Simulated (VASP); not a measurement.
A snapshot from molecular dynamics of Ge with the thermostat at 750 K, step 121; the first frame, the perfect lattice, has an electronic free energy F (no ionic kinetic energy) of -4.329 eV/atom.

Here is the system:

```
Ge
1.0
   11.31600     0.00000     0.00000
    0.00000    11.31600     0.00000
    0.00000     0.00000    11.31600
Ge
64
Direct
  0.49168   0.04837   0.99441
  0.64056   0.16551   0.13048
  0.76208   0.27533   0.96603
  0.86909   0.43370   0.07405
  0.73390   0.00282   0.26445
  0.85866   0.13758   0.37393
  0.00811   0.97551   0.01669
  0.13075   0.13551   0.10860
  0.26025   0.28880   0.00762
  0.38395   0.33080   0.18052
  0.51925   0.45058   0.01573
  0.63942   0.61111   0.12170
  0.75119   0.76550   0.01347
  0.87472   0.87247   0.15285
  0.26273   0.00107   0.23692
  0.38252   0.10572   0.41021
  0.52296   0.23293   0.30868
  0.62722   0.36319   0.42853
  0.75926   0.49284   0.26725
  0.86174   0.60393   0.41933
  0.49816   0.96029   0.50101
  0.60618   0.07651   0.64958
  0.74803   0.22342   0.53429
  0.88197   0.36750   0.66030
  0.76844   0.97432   0.76596
  0.88086   0.09948   0.91347
  0.03156   0.57325   0.97107
  0.09427   0.59245   0.17491
  0.26433   0.67193   0.05742
  0.36387   0.86494   0.05688
  0.93397   0.24522   0.17085
  0.03740   0.36977   0.30384
  0.25371   0.46568   0.28336
  0.37933   0.64968   0.34673
  0.49266   0.75366   0.18776
  0.61322   0.83492   0.37510
  0.03952   0.05037   0.44340
  0.12199   0.10955   0.66584
  0.20595   0.21278   0.44690
  0.34884   0.38888   0.53357
  0.49783   0.52531   0.46840
  0.62179   0.67361   0.62075
  0.77299   0.76941   0.50753
  0.93805   0.91733   0.60634
  0.23967   0.99477   0.79633
  0.37702   0.16851   0.84289
  0.48385   0.26360   0.68628
  0.61975   0.38126   0.81717
  0.73942   0.53827   0.73949
  0.85083   0.69932   0.82688
  0.99235   0.74918   0.28627
  0.14472   0.85803   0.35802
  0.01305   0.46889   0.51479
  0.13990   0.61333   0.58168
  0.26469   0.77062   0.50752
  0.37099   0.88220   0.66816
  0.98703   0.26074   0.81123
  0.13492   0.40692   0.88680
  0.25481   0.47673   0.72105
  0.39072   0.59199   0.87285
  0.50434   0.76462   0.79752
  0.60936   0.89439   0.91860
  0.03091   0.75439   0.72284
  0.11674   0.79867   0.90694
```

Computed with PBE GGA, VASP's PBE PAW potentials (set 64) (plane waves; VASP). Numerical set-up: PREC = Normal, LREAL = Auto, ISYM = 0, EDIFF = 1E-5, 300 eV cut-off, 1×1×1 Γ-centred mesh, Fermi-Dirac smearing of 0.065 eV, potentials Ge. The Γ point alone is too coarse for a 64-atom Ge cell: the energies, the forces and the path of the atoms belong to this mesh and aren't converged with k-points.

Question: Give F per atom of this frame and the forces (eV/Å).

Answer: -4.131 eV/atom.
```csv
atom,Fx,Fy,Fz
Ge1,-0.25,1.11,0.56
Ge2,-0.26,-0.84,-0.02
Ge3,-0.83,-0.11,-0.22
Ge4,0.17,0.46,0.25
Ge5,-0.55,-0.44,-0.40
Ge6,0.18,0.34,-0.85
Ge7,1.19,-0.93,0.66
Ge8,-0.23,-0.20,0.24
Ge9,0.64,-1.48,0.06
Ge10,0.47,0.98,-1.27
Ge11,-0.15,0.42,-0.20
Ge12,0.02,-0.83,-0.13
Ge13,0.25,-0.44,0.20
Ge14,-0.03,0.32,0.21
Ge15,0.54,0.03,-0.32
Ge16,-0.44,-0.42,-1.28
Ge17,-0.20,-0.78,-1.09
Ge18,1.11,1.24,-0.68
Ge19,-0.65,-0.51,-0.10
Ge20,1.41,-0.15,-0.62
Ge21,0.18,-0.25,1.47
Ge22,0.82,0.68,-0.52
Ge23,0.33,0.16,1.49
Ge24,-1.21,0.38,-0.45
Ge25,0.17,-0.20,-0.01
Ge26,-1.09,0.45,-1.16
Ge27,-1.50,0.30,-0.34
Ge28,0.08,-0.57,0.55
Ge29,0.44,-0.11,-0.75
Ge30,-0.11,1.51,0.25
Ge31,0.13,-1.33,0.02
Ge32,1.23,1.16,1.57
Ge33,-0.37,0.57,0.93
Ge34,-0.62,0.11,-0.44
Ge35,0.27,0.05,1.25
Ge36,0.32,0.35,-1.39
Ge37,0.67,-0.67,0.56
Ge38,-1.10,1.21,-0.86
Ge39,-1.00,0.74,0.44
Ge40,-0.61,-1.15,1.00
Ge41,1.19,1.24,0.95
Ge42,-1.22,-0.27,0.30
Ge43,0.10,1.48,0.38
Ge44,-0.74,0.33,0.15
Ge45,0.08,-0.51,0.84
Ge46,-0.87,-0.30,1.47
Ge47,0.26,0.34,-0.85
Ge48,-0.40,-0.65,1.08
Ge49,0.81,-0.89,-0.49
Ge50,0.01,-0.11,0.69
Ge51,-1.79,-1.63,0.01
Ge52,0.86,2.07,0.35
Ge53,-1.45,-1.05,-1.45
Ge54,0.70,0.53,1.56
Ge55,0.70,-0.51,-0.16
Ge56,0.18,-0.49,-0.63
Ge57,0.98,-0.60,-0.34
Ge58,-0.45,-0.18,-0.74
Ge59,0.51,0.93,-0.10
Ge60,-0.19,-0.82,0.55
Ge61,-0.87,-0.96,-1.39
Ge62,1.46,0.24,-0.25
Ge63,0.07,-0.25,-1.33
Ge64,0.72,0.90,0.93
```

The cell is a supercell, built from Ge (diamond). Its lattice is the typed one, not relaxed at this level.
